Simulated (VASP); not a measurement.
Input:

```xyz
3
Lattice="3.5567 0.0000 0.0000 -1.7783 3.0802 0.0000 0.0000 0.0000 21.0382" Properties=species:S:1:pos:R:3 pbc="T T T"
Te     0.0000     2.0534    12.4519
Te     0.0000     2.0534     8.5863
Mo     1.7783     1.0267    10.5191
```

Method: PBE GGA, VASP's PBE PAW potentials (set 64) (plane waves; VASP). Run with PREC = Normal, EDIFF = 1E-5, 400 eV cut-off, 12×12×1 Γ-centred mesh, Gaussian smearing of 0.050 eV, potentials Te Mo_sv.

Question: The ions and cell shape at fixed volume are relaxed. Give the cell that the relaxation ends in.

Answer: 
```xyz
3
Lattice="3.5545 0.0000 0.0000 -1.7773 3.0783 0.0000 0.0000 0.0000 21.0637" Properties=species:S:1:pos:R:3 pbc="T T T"
Te     0.0000     2.0522    12.3411
Te     0.0000     2.0522     8.7227
Mo     1.7773     1.0261    10.5319
```

Question: How much energy does the relaxation gain?

Answer: The energy (σ→0) changes by -61.3 meV/atom, in 8 ionic steps.

```tsv
step	E(σ→0) (eV)	max force (eV/Å)	pressure (GPa)	volume (Å³)
1	-17.8389	1.394	-2.18	230.48
2	-17.9937	0.154	-0.91	230.48
3	-17.9941	0.223	-1.00	230.48
4	-18.0044	0.162	-0.77	230.48
5	-18.0213	0.040	-0.16	230.48
6	-18.0219	0.094	0.01	230.48
7	-18.0216	0.108	-0.16	230.48
8	-18.0229	0.001	-0.08	230.48
```

The cell is a sheet with vacuum, built from MoTe2 (2H layered).
